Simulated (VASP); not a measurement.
# B27N26 (a cell with a defect) in VASP: a series of runs

Aim: see how the results for B27N26 (a cell with a defect) move with the level of theory and the settings. Levels: PBE, HSE06. Tasks: single point.

Everything below comes from runs of VASP 6.6.1. Logs are shortened: lines on timing, memory, paths and dates and some standing lists are left out, and cuts for length are marked.

### Step 1. The cell of the first run

The cell holds a defect, 53 atoms: a = 7.669 Å, b = 7.669 Å, c = 7.669 Å, α = 60.00°, β = 60.00°, γ = 60.00°.

### Step 2. Single point, PBE

INCAR

```
SYSTEM = B27N26
ALGO = Normal
EDIFF = 1E-6
ENCUT = 520
GGA = PE
ISIF = 2
ISMEAR = 0
LASPH = .True.
LCHARG = .True.
LELF = .True.
LREAL = Auto
LUSENCCL = .False.
LVHAR = .True.
LWAVE = .False.
NBANDS = 138
NELECT = 210.0
NELM = 100
PREC = Accurate
SIGMA = 0.01
```

KPOINTS

```
k-points
0
Gamma
  2 2 2
  0 0 0
```

POSCAR

```
B27N26
1.0
    0.0000000000      5.4225000000     -5.4225000000
    5.4225000000      5.4225000000      0.0000000000
    5.4225000000      0.0000000000     -5.4225000000
B N
27 26
Direct
    0.3382007732     -0.0146023196      0.3382007732
    0.3382007732      0.3382007732      0.3382007732
    0.3341904580      0.6658095420      0.3341904580
   -0.0146023196      0.3382007732      0.3382007732
   -0.0004767958      0.6665921404      0.3343614513
   -0.0004767958     -0.0004767958      0.3343614513
    0.6658095420      0.6658095420      0.3341904580
    0.6665921404     -0.0004767958      0.3343614513
    0.6658095420      0.3341904580      0.3341904580
    0.3382007732      0.3382007732     -0.0146023196
    0.3343614513      0.6665921404     -0.0004767958
    0.3343614513     -0.0004767958     -0.0004767958
   -0.0004767958      0.6665921404     -0.0004767958
    0.0000000000      0.0000000000      0.0000000000
   -0.0004767958      0.3343614513     -0.0004767958
    0.6665921404     -0.0004767958     -0.0004767958
    0.6665921404      0.3343614513     -0.0004767958
    0.6669126703      0.6669126703     -0.0007380109
    0.3341904580      0.6658095420      0.6658095420
    0.3343614513     -0.0004767958      0.6665921404
    0.3341904580      0.3341904580      0.6658095420
   -0.0004767958     -0.0004767958      0.6665921404
   -0.0004767958      0.3343614513      0.6665921404
   -0.0007380109      0.6669126703      0.6669126703
    0.6658095420      0.3341904580      0.6658095420
    0.6669126703      0.6669126703      0.6669126703
    0.6669126703     -0.0007380109      0.6669126703
    0.2498851374      0.5814461723      0.2498851374
    0.2498851374      0.9187835528      0.2498851374
    0.9187835528      0.5814461723      0.2498851374
    0.9166433650      0.9166433650      0.2500699049
    0.9187835528      0.2498851374      0.2498851374
    0.5814461723      0.9187835528      0.2498851374
    0.5814461723      0.2498851374      0.2498851374
    0.5832826918      0.5832826918      0.2501519245
    0.2498851374      0.5814461723      0.9187835528
    0.2500699049      0.9166433650      0.9166433650
    0.2498851374      0.2498851374      0.9187835528
    0.9166433650      0.9166433650      0.9166433650
    0.9166433650      0.2500699049      0.9166433650
    0.9166781997      0.5833218003      0.9166781997
    0.5814461723      0.2498851374      0.9187835528
    0.5833218003      0.5833218003      0.9166781997
    0.5833218003      0.9166781997      0.9166781997
    0.2498851374      0.9187835528      0.5814461723
    0.2498851374      0.2498851374      0.5814461723
    0.2501519245      0.5832826918      0.5832826918
    0.9187835528      0.2498851374      0.5814461723
    0.9166781997      0.5833218003      0.5833218003
    0.9166781997      0.9166781997      0.5833218003
    0.5832826918      0.5832826918      0.5832826918
    0.5833218003      0.9166781997      0.5833218003
    0.5832826918      0.2501519245      0.5832826918
```

Potentials or basis: VASP PAW PBE potentials, release 64 (B, N).

On the command line:

```bash
$ cat potpaw_PBE.64/B/POTCAR potpaw_PBE.64/N/POTCAR > POTCAR
$ mpirun -np 1 vasp_std > vasp.out
```

OUTCAR:

```text
SYSTEM = B27N26
   EDIFF = 1E-6
   ENCUT = 520
   GGA = PE
   ISIF = 2
   ISMEAR = 0
   LASPH = .True.
   LREAL = Auto
   NELECT = 210.0
   NELM = 100
   PREC = Accurate

 ion  position               nearest neighbor table
   1  0.338  0.985  0.338-  33 1.53  45 1.53  29 1.53
   2  0.338  0.338  0.338-  28 1.53  34 1.53  46 1.53
   3  0.334  0.666  0.334-  35 1.56  47 1.56  29 1.58  28 1.58
   4  0.985  0.338  0.338-  30 1.53  48 1.53  32 1.53
   5  1.000  0.667  0.334-  49 1.56  31 1.57  28 1.57  30 1.57
   6  1.000  1.000  0.334-  50 1.56  31 1.57  32 1.57  29 1.57
   7  0.666  0.666  0.334-  51 1.56  35 1.56  30 1.58  33 1.58
   8  0.667  1.000  0.334-  52 1.56  31 1.57  34 1.57  33 1.57
   9  0.666  0.334  0.334-  35 1.56  53 1.56  32 1.58  34 1.58
  10  0.338  0.338  0.985-  36 1.53  42 1.53  38 1.53
  11  0.334  0.667  1.000-  43 1.56  37 1.57  28 1.57  36 1.57
  12  0.334  1.000  1.000-  44 1.56  37 1.57  38 1.57  29 1.57
  13  1.000  0.667  1.000-  41 1.56  39 1.57  30 1.57  36 1.57
  14  0.000  0.000  0.000-  31 1.57  37 1.57  40 1.57  39 1.57
  15  1.000  0.334  1.000-  41 1.56  40 1.57  32 1.57  38 1.57
  16  0.667  1.000  1.000-  44 1.56  39 1.57  42 1.57  33 1.57
[... 35 lines left out ...]
  52  0.583  0.917  0.583-   8 1.56  20 1.56  27 1.56  26 1.56
  53  0.583  0.250  0.583-   9 1.56  21 1.56  25 1.56  27 1.57

  LATTYP: Found a face centered cubic cell.
 ALAT       =    10.8450000000

  Lattice vectors:

 A1 = (   0.0000000000,   5.4225000000,  -5.4225000000)
 A2 = (   5.4225000000,   5.4225000000,   0.0000000000)
 A3 = (   5.4225000000,   0.0000000000,  -5.4225000000)

Analysis of symmetry for initial positions (statically):
=====================================================================
 Subroutine PRICEL returns:
 Original cell was already a primitive cell.

 Routine SETGRP: Setting up the symmetry group for a
 face centered cubic supercell.

 Subroutine GETGRP returns: Found 24 space group operations
 (whereof 24 operations were pure point group operations)
 out of a pool of 48 trial point group operations.

The static configuration has the point symmetry T_d .

Analysis of symmetry for dynamics (positions and initial velocities):
=====================================================================
 Subroutine PRICEL returns:
 Original cell was already a primitive cell.

 Routine SETGRP: Setting up the symmetry group for a
 face centered cubic supercell.

 Subroutine GETGRP returns: Found 24 space group operations
 (whereof 24 operations were pure point group operations)
 out of a pool of 48 trial point group operations.

The dynamic configuration has the point symmetry T_d .

 Subroutine INISYM returns: Found 24 space group operations
 (whereof 24 operations are pure point group operations),
 and found     1 'primitive' translations

----------------------------------------------------------------------------------------

                                     Primitive cell

  volume of cell :     318.8810

  direct lattice vectors                    reciprocal lattice vectors
     0.000000000  5.422500000 -5.422500000    -0.092208391  0.092208391 -0.092208391
     5.422500000  5.422500000  0.000000000     0.092208391  0.092208391  0.092208391
     5.422500000  0.000000000 -5.422500000     0.092208391 -0.092208391 -0.092208391

  length of vectors
     7.668573042  7.668573042  7.668573042     0.159709618  0.159709618  0.159709618

  position of ions in fractional coordinates (direct lattice)
     0.338200773  0.985397680  0.338200773
     0.338200773  0.338200773  0.338200773
     0.334190458  0.665809542  0.334190458
     0.985397680  0.338200773  0.338200773
     0.999523204  0.666592140  0.334361451
     0.999523204  0.999523204  0.334361451
[... 45 lines left out ...]
     0.583321800  0.916678200  0.583321800
     0.583282692  0.250151925  0.583282692

  ion indices of the primitive-cell ions
   primitive index   ion index
                 1           1
                 2           2
                 3           3
                 4           4
                 5           5
                 6           6
[... 45 lines left out ...]
                52          52
                53          53

----------------------------------------------------------------------------------------

 KPOINTS: k-points

Automatic generation of k-mesh.
 Grid dimensions read from file:
 generate k-points for:    2    2    2

 Generating k-lattice:

  Cartesian coordinates                     Fractional coordinates (reciprocal lattice)
    -0.046104195  0.046104195 -0.046104195     0.500000000  0.000000000  0.000000000
     0.046104195  0.046104195  0.046104195     0.000000000  0.500000000  0.000000000
     0.046104195 -0.046104195 -0.046104195     0.000000000  0.000000000  0.500000000

  Length of vectors
     0.079854809  0.079854809  0.079854809

  Shift w.r.t. Gamma in fractional coordinates (k-lattice)
     0.000000000  0.000000000  0.000000000

 Subroutine IBZKPT returns following result:
 ===========================================

 Found      3 irreducible k-points:

 Following reciprocal coordinates:
            Coordinates               Weight
  0.000000  0.000000  0.000000      1.000000
  0.500000  0.000000  0.000000      4.000000
  0.500000  0.500000  0.000000      3.000000
   k-points           NKPTS =      3   k-points in BZ     NKDIM =      3   number of bands    NBANDS=    138
   number of dos      NEDOS =    301   number of ions     NIONS =     53
   total plane-waves  NPLWV = 216000
   dimension x,y,z NGX =    60 NGY =   60 NGZ =   60
   dimension x,y,z NGXF=   120 NGYF=  120 NGZF=  120
   ions per type =              27  26
   NGX,Y,Z   is equivalent  to a cutoff of  13.01, 13.01, 13.01 a.u.
   NGXF,Y,Z  is equivalent  to a cutoff of  26.01, 26.01, 26.01 a.u.
 SYSTEM =  B27N26
   PREC   = accura    normal or accurate (medium, high low for compatibility)
   ISTART =      0    job   : 0-new  1-cont  2-samecut
   ICHARG =      2    charge: 1-file 2-atom 10-const
   ISPIN  =      1    spin polarized calculation?
   LNONCOLLINEAR =      F non collinear calculations
   LSORBIT =      F    spin-orbit coupling
   LASPH  =      T    aspherical Exc in radial PAW
   ENCUT  =  520.0 eV  38.22 Ry    6.18 a.u.  14.26 14.26 14.26*2*pi/ulx,y,z
   NELM   =    100;   NELMIN=  2; NELMDL= -5     # of ELM steps
   EDIFF  = 0.1E-05   stopping-criterion for ELM
   LREAL  =      T    real-space projection
   EDIFFG = 0.1E-04   stopping-criterion for IOM
   NSW    =      0    number of steps for IOM
   IBRION =     -1    ionic relax: 0-MD 1-quasi-New 2-CG
   NFREE  =      0    steps in history (QN), initial steepest desc. (CG)
   ISIF   =      2    stress and relaxation
   ISYM   =      2    0-nonsym 1-usesym 2-fastsym
   POTIM  = 0.5000    time-step for ionic-motion
   TEBEG  =    0.0;   TEEND  =   0.0 temperature during run
   PSTRESS=    0.0 pullay stress
   NELECT =     210.0000    total number of electrons
   NUPDOWN=      -1.0000    fix difference up-down
   EMIN   =  10.00;   EMAX   =-10.00  energy-range for DOS
   EFERMI =   0.00;   METHOD = LEGACY
   ISMEAR =     0;   SIGMA  =   0.01  broadening in eV -4-tet -1-fermi 0-gaus
   EFERMI_NEDOS =   21; number of points for ismear=-14 and -15
   IALGO  =     38    algorithm
   IMIX   =      4    mixing-type and parameters
     AMIX     =   0.40;   BMIX     =  1.00
     AMIX_MAG =   1.60;   BMIX_MAG =  1.00
  volume/ion in A,a.u.               =       6.02        40.60
  Fermi-wavevector in a.u.,A,eV,Ry     =   1.424312  2.691559 27.601646  2.028664
  Thomas-Fermi vector in A             =   2.544816
   LORBIT       =      0    0 simple, 1 ext, 2 COOP (PROOUT), +10 PAW based schemes
   GGA     = PE    functional components
   LHFCALC =     F    Hartree Fock is set to
   AEXX    =    0.0000 exact exchange contribution
   IVDW    =     0    specifies the selected vdW correction
   LEPSILON=     F    determine dielectric tensor
   LRPA    =     F    only Hartree local field effects (RPA)
 non-spin polarized calculation
 Gauss-broadening in eV      SIGMA  =   0.01
  energy-cutoff  :      520.00
  volume of cell :      318.88
 maximum number of plane-waves:      8616
 NGX is ok and might be reduce to    60
   NGX = 29   NGY = 29   NGZ = 29

 number of electron     209.9999977 magnetization

 Free energy of the ion-electron system (eV)
  ---------------------------------------------------
  ext. energy  EPLUGINS =         0.00000000
  ---------------------------------------------------
  free energy    TOTEN  =      -466.25521281 eV

  energy without entropy =     -466.25521281  energy(sigma->0) =     -466.25521281

 E-fermi :   7.5024     XC(G=0): -12.6914

 val. band max:        7.3990923742   @ k =   0.5000   0.5000   0.0000
 cond. band min:      10.9236136761   @ k =   0.5000   0.0000   0.0000
 fundamental gap:      3.5245213020
 Fermi energy:         7.5023918715

 k-point     1 :       0.0000    0.0000    0.0000
  band No.  band energies     occupation
      1     -12.9533      2.00000
      2     -10.5562      2.00000
      3     -10.5562      2.00000
      4     -10.5562      2.00000
      5     -10.5089      2.00000
      6     -10.5089      2.00000
[... 109 lines left out ...]
    116      14.9887      0.00000
    117      14.9887      0.00000

 k-point     2 :       0.5000    0.0000    0.0000
  band No.  band energies     occupation
      1     -12.3586      2.00000
      2     -12.2344      2.00000
      3     -10.7445      2.00000
      4     -10.7445      2.00000
      5     -10.6395      2.00000
      6     -10.6395      2.00000
[... 109 lines left out ...]
    116      15.2775      0.00000
    117      15.4216      0.00000

 k-point     3 :       0.5000    0.5000    0.0000
  band No.  band energies     occupation
      1     -12.1608      2.00000
      2     -12.0025      2.00000
      3     -11.3049      2.00000
      4     -11.3049      2.00000
      5     -11.2936      2.00000
      6     -10.9870      2.00000
[... 109 lines left out ...]
    116      15.9211      0.00000
    117      15.9211      0.00000
 [bands above 117 left out]

------------------------ aborting loop because EDIFF is reached ----------------------------------------

  FORCE on cell =-STRESS in cart. coord.  units (eV):
  Direction    XX          YY          ZZ          XY          YZ          ZX
  --------------------------------------------------------------------------------------
  -------------------------------------------------------------------------------------
  Total       -8.0645216     -8.0645216     -8.0645216      0.0000000      0.0000000      0.0000000
  in kB      -40.5191675    -40.5191675    -40.5191675      0.0000000      0.0000000      0.0000000
  external PRESSURE =     -40.5191675 kB  Pullay stress =       0.0000000 kB

 VOLUME and BASIS-vectors are now :
 -----------------------------------------------------------------------------
  energy-cutoff  :      520.00
  volume of cell :      318.88
      direct lattice vectors                 reciprocal lattice vectors
     0.000000000  5.422500000 -5.422500000    -0.092208391  0.092208391 -0.092208391
     5.422500000  5.422500000  0.000000000     0.092208391  0.092208391  0.092208391
     5.422500000  0.000000000 -5.422500000     0.092208391 -0.092208391 -0.092208391

 POSITION                                       TOTAL-FORCE (eV/Angst)
 -----------------------------------------------------------------------------------
      7.17721      7.17721     -3.66779         0.007926      0.007926      0.007926
      3.66779      3.66779     -3.66779        -0.007926     -0.007926      0.007926
      5.42250      5.42250     -3.62430        -0.000000      0.000000      0.003852
      3.66779      7.17721     -7.17721        -0.007926      0.007926     -0.007926
      5.42767      9.03451     -7.23299         0.000377      0.000436      0.000436
      7.23299     10.83983     -7.23299        -0.000436     -0.000377      0.000436
[... 45 lines left out ...]
      8.13375      8.13375     -6.32612        -0.000000      0.000000     -0.000516
      4.51930      4.51930     -6.32570        -0.000874     -0.000874     -0.000874
 -----------------------------------------------------------------------------------
    total drift:                                0.000002      0.000001     -0.000002

  FREE ENERGIE OF THE ION-ELECTRON SYSTEM (eV)
  ---------------------------------------------------
  free  energy   TOTEN  =      -466.2552128143 eV

  energy  without entropy=     -466.2552128143  energy(sigma->0) =     -466.25521281
```

It took 1.8 min on 1 × NVIDIA H100 80GB with 1 thread of Intel Xeon Platinum 8481C at 2.70GHz (Sapphire Rapids), shared host; peak memory 1.4 GiB.

What came out:

```yaml
Free_energy: -466.2552 eV
Largest_force: 0.014 eV/Å
```

Forces in eV/Å, atoms in the order of the input:
```
B    0.008  0.008  0.008
B   -0.008 -0.008  0.008
B    0.000  0.000  0.004
B   -0.008  0.008 -0.008
B    0.000  0.000  0.000
B    0.000  0.000  0.000
B    0.000  0.004  0.000
B    0.000  0.000  0.000
B   -0.004  0.000  0.000
B    0.008 -0.008 -0.008
B    0.000  0.000  0.000
B    0.000  0.000  0.000
B    0.000  0.000  0.000
B    0.000  0.000  0.000
B    0.000  0.000  0.000
B    0.000  0.000  0.000
B    0.000  0.000  0.000
B   -0.001  0.001  0.001
B    0.004  0.000  0.000
B    0.000  0.000  0.000
B    0.000 -0.004  0.000
B    0.000  0.000  0.000
B    0.000  0.000  0.000
B    0.001 -0.001  0.001
B    0.000  0.000 -0.004
B    0.001  0.001 -0.001
B   -0.001 -0.001 -0.001
N    0.002  0.002  0.004
N   -0.002 -0.002  0.004
N    0.002  0.004  0.002
N    0.000  0.000  0.000
N   -0.004 -0.002  0.002
N   -0.002  0.004 -0.002
N   -0.004  0.002 -0.002
N   -0.001  0.001  0.001
N    0.004  0.002  0.002
N    0.000  0.000  0.000
N   -0.002 -0.004  0.002
N    0.000  0.000  0.000
N    0.000  0.000  0.000
N    0.000  0.000  0.001
N   -0.002  0.002 -0.004
N    0.000  0.001  0.000
N   -0.001  0.000  0.000
N    0.004 -0.002 -0.002
N    0.002 -0.004 -0.002
N    0.001 -0.001  0.001
N    0.002 -0.002 -0.004
N    0.001  0.000  0.000
N    0.000 -0.001  0.000
N    0.001  0.001 -0.001
N    0.000  0.000 -0.001
N   -0.001 -0.001 -0.001
```

Levels at points of the mesh, in eV from the Fermi level:
| k point | band 102 | band 103 | band 104 | band 105 | band 106 | band 107 | band 108 | band 109 |
| --- | --- | --- | --- | --- | --- | --- | --- | --- |
| (0.00, 0.00, 0.00) | -1.30 | -0.56 | -0.56 | -0.56 | 4.66 | 4.66 | 4.66 | 5.46 |
| (0.50, 0.00, 0.00) | -1.35 | -0.95 | -0.95 | -0.38 | 3.42 | 4.39 | 4.39 | 6.08 |
| (0.50, 0.50, 0.00) | -1.46 | -1.26 | -1.20 | -0.10 | 3.44 | 4.17 | 4.17 | 4.43 |

Caveat: the k points lie up to 0.50 Å⁻¹ apart; the cell carries a net charge on a neutralising background, which shifts energy and pressure; the cell is charged against a uniform background, so pressure and absolute levels hang on convention.

### Step 3. Single point, HSE06

POSCAR is that of step 2.

INCAR.step1

```
PREC = Accurate
ENCUT = 520
EDIFF = 1E-5
ISMEAR = 0
SIGMA = 0.01
LREAL = Auto
LASPH = True
NELM = 100
ALGO = Normal
ISIF = 2
LWAVE = True
LCHARG = False
GGA = PE
NELECT = 210.0
NBANDS = 138
LUSENCCL = False
```

INCAR.step2

```
PREC = Accurate
ENCUT = 520
EDIFF = 1E-6
ISMEAR = 0
SIGMA = 0.01
LREAL = Auto
LASPH = True
NELM = 100
ALGO = Normal
ISIF = 2
LWAVE = False
LCHARG = False
GGA = PE
LHFCALC = True
HFSCREEN = 0.2079
PRECFOCK = Fast
ISTART = 1
NELECT = 210.0
NBANDS = 138
LUSENCCL = False
```

KPOINTS

```
regular mesh
0
Gamma
  2 2 2
```

Potentials or basis: VASP PAW PBE potentials, release 64 (B, N).

On the command line:

```bash
$ cat potpaw_PBE.64/B/POTCAR potpaw_PBE.64/N/POTCAR > POTCAR
$ cp INCAR.step1 INCAR
$ mpirun -np 1 vasp_std > vasp.out
$ cp INCAR.step2 INCAR
$ mpirun -np 1 vasp_std > vasp.out
```

Wall time 31 min (1 × NVIDIA H100 80GB with 1 thread of Intel Xeon Platinum 8481C at 2.70GHz (Sapphire Rapids), shared host); peak memory 1.4 GiB.

Results (log left out):

```
Free energy   : -541.4364 eV
Largest force : 0.095 eV/Å
```

Forces on the atoms (eV/Å):
```
B   -0.055 -0.055 -0.055
B    0.055  0.055 -0.055
B    0.000  0.000  0.014
B    0.055 -0.055  0.055
B   -0.007 -0.002 -0.002
B    0.002  0.007 -0.002
B    0.000  0.014  0.000
B    0.002 -0.002  0.007
B   -0.014  0.000  0.000
B   -0.055  0.055  0.055
B   -0.002 -0.007 -0.002
B    0.007  0.002 -0.002
B   -0.002 -0.002 -0.007
B    0.000  0.000  0.000
B    0.002  0.002 -0.007
B    0.007 -0.002  0.002
B    0.002 -0.007  0.002
B    0.004 -0.004 -0.004
B    0.014  0.000  0.000
B   -0.002  0.002  0.007
B    0.000 -0.014  0.000
B   -0.002  0.007  0.002
B   -0.007  0.002  0.002
B   -0.004  0.004 -0.004
B    0.000  0.000 -0.014
B   -0.004 -0.004  0.004
B    0.004  0.004  0.004
N    0.024  0.024 -0.024
N   -0.024 -0.024 -0.024
N    0.024 -0.024  0.024
N    0.000  0.000  0.000
N    0.024 -0.024  0.024
N   -0.024 -0.024 -0.024
N    0.024  0.024 -0.024
N    0.003 -0.003 -0.003
N   -0.024  0.024  0.024
N    0.000  0.000  0.000
N   -0.024  0.024  0.024
N    0.000  0.000  0.000
N    0.000  0.000  0.000
N    0.000  0.000  0.001
N   -0.024  0.024  0.024
N    0.000  0.001  0.000
N   -0.001  0.000  0.000
N   -0.024 -0.024 -0.024
N    0.024  0.024 -0.024
N   -0.003  0.003 -0.003
N    0.024 -0.024  0.024
N    0.001  0.000  0.000
N    0.000 -0.001  0.000
N   -0.003 -0.003  0.003
N    0.000  0.000 -0.001
N    0.003  0.003  0.003
```

Levels at points of the mesh, in eV from the Fermi level:
```csv
k point,band 102,band 103,band 104,band 105,band 106,band 107,band 108,band 109
"(0.00, 0.00, 0.00)",-1.35,-0.93,-0.93,-0.93,5.79,5.79,5.79,6.53
"(0.50, 0.00, 0.00)",-1.77,-1.35,-1.35,-0.38,4.41,5.47,5.47,7.17
"(0.50, 0.50, 0.00)",-1.90,-1.69,-1.62,-0.09,4.44,5.22,5.22,5.40
```

Caveat: the k points lie up to 0.50 Å⁻¹ apart; the cell carries a net charge on a neutralising background, which shifts energy and pressure; the cell is charged against a uniform background, so pressure and absolute levels hang on convention; the PAW data sets were made with another functional, which shifts forces and pressure a little.
